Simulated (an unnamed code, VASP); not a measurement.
# Ti2H2CO2 (Ti2C(OH)2 MXene bilayer, AA): VASP beside the unnamed code, part 3 of 3

Wanted: the spread between two codes on one cell, functional and k mesh. Of the first pair: The structure shown is the start of the unnamed-code relaxation below; VASP solves that cell, so the two are compared at the walk's first step.

VASP 6.6.1 and the unnamed code.

So far. Step 5 (unnamed code: relaxation, PBE with D3(BJ)): This is the run of step 2 again, met here at its other cell.

## (6) VASP: single point, PBE with D3(BJ), relaxed cell, pair 2

Level of this step: PBE with D3(BJ), zero-moment start; plane waves and PAW (H, O, Ti_sv, C) (VASP).

The same cell, functional, mesh and smearing now go to VASP, with its own data sets.

File INCAR:

```
SYSTEM = Ti2H2CO2
PREC = Accurate
ENCUT = 520
EDIFF = 1E-06
NELM = 200
ISMEAR = -1
SIGMA = 0.05
LREAL = .FALSE.
ALGO = Normal
GGA = PE
IVDW = 12
NBANDS = 63
ISPIN = 2
MAGMOM = 0 0 0 0 -0 -0 -0 -0 0 0 0 0 -0 -0
LASPH = .TRUE.
LMAXMIX = 4
LORBIT = 11
LWAVE = .FALSE.
LCHARG = .FALSE.
ISIF = 2
LDIPOL = .TRUE.
IDIPOL = 3
DIPOL = 0.5 0.5 0.5
LVHAR = .TRUE.
GGA_COMPAT = .FALSE.
NELMDL = -8
KPAR = 4
```

File POSCAR:

```
Ti2H2CO2
1.0
    3.0462982644      0.0000000000      0.0000000000
   -1.5231491322      2.6381716845      0.0000000000
    0.0000000000      0.0000000000     62.0061204506
H O Ti C
4 4 4 2
Direct
    0.3333333333      0.6666666667      0.3857497475
    0.6666666667      0.3333333333      0.4951992826
    0.3333333333      0.6666666667      0.5048007174
    0.6666666667      0.3333333333      0.6142502525
    0.3333333333      0.6666666667      0.4014274571
    0.6666666667      0.3333333333      0.4795278514
    0.3333333333      0.6666666667      0.5204721486
    0.6666666667      0.3333333333      0.5985725429
    0.6666666667      0.3333333333      0.4218287406
    0.3333333333      0.6666666667      0.4586672414
    0.6666666667      0.3333333333      0.5413327586
    0.3333333333      0.6666666667      0.5781712594
    0.0000000000      0.0000000000      0.4403584502
    0.0000000000      0.0000000000      0.5596415498
```

File KPOINTS:

```
Automatic mesh
0
Gamma
12 12 1
0 0 0
```

Potentials, in the order of the species: H, O, Ti_sv and C (PBE family, release 64).

On the command line:

```console
> mpirun -np 4 vasp_std
```

The program printed:

```text
[banner, memory and clock lines left out]
running    4 mpi-ranks, on    1 nodes
[...]
LDA part: xc-table for (Slater+PW92), standard interpolation
 [... a notice as in an earlier step ...]

 POSCAR, INCAR and KPOINTS ok, starting setup
[...]
entering main loop
       N       E                     dE             d eps       ncg     rms          rms(c)
DAV:   1     0.980577749912E+03    0.98058E+03   -0.40818E+04  5532   0.117E+03
DAV:   2     0.331632040804E+02   -0.94741E+03   -0.90797E+03  5758   0.370E+02
DAV:   3    -0.111934383034E+03   -0.14510E+03   -0.14297E+03  6387   0.143E+02
DAV:   4    -0.127282052507E+03   -0.15348E+02   -0.15300E+02  7570   0.430E+01
[...]
DAV:  28    -0.102757889982E+03   -0.62478E-05   -0.13709E-06  3760   0.250E-03    0.799E-04
DAV:  29    -0.102757896281E+03   -0.62991E-05   -0.18963E-06  3743   0.270E-03    0.426E-04
DAV:  30    -0.102757897185E+03   -0.90416E-06   -0.96275E-07  3716   0.179E-03
   1 F= -.10574894E+03 E0= -.10573024E+03  d E =-.374087E-01  mag=     0.0000
```

From OUTCAR (step 6):

```text
 Edisp (eV)   -2.99104

  Total      -0.00974    -0.00974     0.46010    -0.00000     0.00000     0.00000
  in kB      -0.03133    -0.03133     1.47927    -0.00000     0.00000     0.00000
  external pressure =        0.47 kB  Pullay stress =        0.00 kB

 POSITION                                       TOTAL-FORCE (eV/Angst)
 -----------------------------------------------------------------------------------
     -0.00000      1.75878     23.91885         0.000000     -0.000000     -0.105962
      1.52315      0.87939     30.70539         0.000000      0.000000      0.109388
     -0.00000      1.75878     31.30073         0.000000     -0.000000     -0.109388
      1.52315      0.87939     38.08728         0.000000      0.000000      0.105962
     -0.00000      1.75878     24.89096         0.000000      0.000000      0.084291
      1.52315      0.87939     29.73366         0.000000     -0.000000     -0.085942
     -0.00000      1.75878     32.27246         0.000000      0.000000      0.085942
      1.52315      0.87939     37.11516        -0.000000     -0.000000     -0.084291
      1.52315      0.87939     26.15596        -0.000000     -0.000000     -0.008462
     -0.00000      1.75878     28.44018         0.000000      0.000000      0.006949
      1.52315      0.87939     33.56594        -0.000000      0.000000     -0.006949
     -0.00000      1.75878     35.85016         0.000000      0.000000      0.008462
      0.00000      0.00000     27.30492         0.000000      0.000000      0.000700
      0.00000      0.00000     34.70120         0.000000     -0.000000     -0.000700
 -----------------------------------------------------------------------------------
    total drift:                                0.000000      0.000000     -0.000000

  FREE ENERGIE OF THE ION-ELECTRON SYSTEM (eV)
  ---------------------------------------------------
  free  energy   TOTEN  =      -105.7489419615 eV

  energy  without entropy=     -105.7115332164  energy(sigma->0) =     -105.73023759

 magnetization (x)
# of ion       s       p       d       tot
------------------------------------------
    1       -0.000  -0.000   0.000  -0.000
    2        0.000  -0.000   0.000   0.000
    3        0.000  -0.000   0.000   0.000
    4       -0.000  -0.000   0.000  -0.000
    5        0.000  -0.000   0.000   0.000
    6       -0.000  -0.000   0.000  -0.000
    7       -0.000  -0.000   0.000  -0.000
    8        0.000  -0.000   0.000   0.000
    9        0.000  -0.000   0.000   0.000
   10       -0.000  -0.000   0.000   0.000
   11       -0.000  -0.000   0.000   0.000
   12        0.000  -0.000   0.000   0.000
   13       -0.000  -0.000   0.000  -0.000
   14       -0.000  -0.000   0.000  -0.000
--------------------------------------------------
tot          0.000  -0.000   0.000   0.000

[... 1 part as in an earlier step ...]

[... 2 further parts left out ...]
[key lines of the parts left out:]
E-fermi :   0.4064
```

## (7) Side by side

Forces on 7 of the 14 atoms, those with the largest forces and the largest differences (eV/Å; atoms numbered as in POSCAR):

| atom | unnamed code x, y, z | VASP x, y, z |
| --- | --- | --- |
| H1 | 0.000, 0.000, -0.001 | 0.000, 0.000, -0.106 |
| H2 | 0.000, 0.000, 0.000 | 0.000, 0.000, 0.109 |
| H3 | 0.000, 0.000, 0.000 | 0.000, 0.000, -0.109 |
| H4 | 0.000, 0.000, 0.001 | 0.000, 0.000, 0.106 |
| O5 | 0.000, 0.000, 0.000 | 0.000, 0.000, 0.084 |
| O6 | 0.000, 0.000, 0.001 | 0.000, 0.000, -0.086 |
| O7 | 0.000, 0.000, -0.001 | 0.000, 0.000, 0.086 |

The forces differ by 42 meV/Å r.m.s., where the r.m.s. force is 0.001 eV/Å in the unnamed code and 0.042 eV/Å in VASP: the atoms lie near their places of rest in the unnamed code, so a percentage would say little (all taken over all components). Where the cell holds vacuum, a pressure given here is an average over it and none of the material.

## (8) Summary of results

```
r.m.s. force difference (single point, PBE with D3(BJ), start cell, pair 1)   : 3.3 % of the r.m.s. force
r.m.s. force difference (single point, PBE with D3(BJ), relaxed cell, pair 2) : 42 meV/Å
```

What this shows: The r.m.s. force difference is 42 meV/Å (single point, PBE with D3(BJ), relaxed cell, pair 2), beyond the 12 meV/Å picked in this series as the mark of a large difference. The single point, PBE with D3(BJ), start cell, pair 1 pair compares unlike magnetic states, so its differences don't measure the programs. What causes the difference of the single point, PBE with D3(BJ), start cell, pair 1 pair stays open here. The single point, PBE with D3(BJ), relaxed cell, pair 2 pair compares unlike magnetic states, so its differences don't measure the programs. What causes the difference of the single point, PBE with D3(BJ), relaxed cell, pair 2 pair stays open here. How closely two codes agree says nothing of how well the functional describes the real material.

[Lines on the potential files, build, host, timing and source positions are cut from VASP's logs without a mark.]

[Logs are printed without paths, hosts, clocks, repeated set-up lines and the standing remarks that a program may print on its own settings, such as how far it seeks lower states.]

[Hosts, paths, dates, database ids (printed as entryN), source tags and the programs' standing remarks are cut or masked in the printed files.]

[VASP runs that did not converge can be left out without a line of their own.]
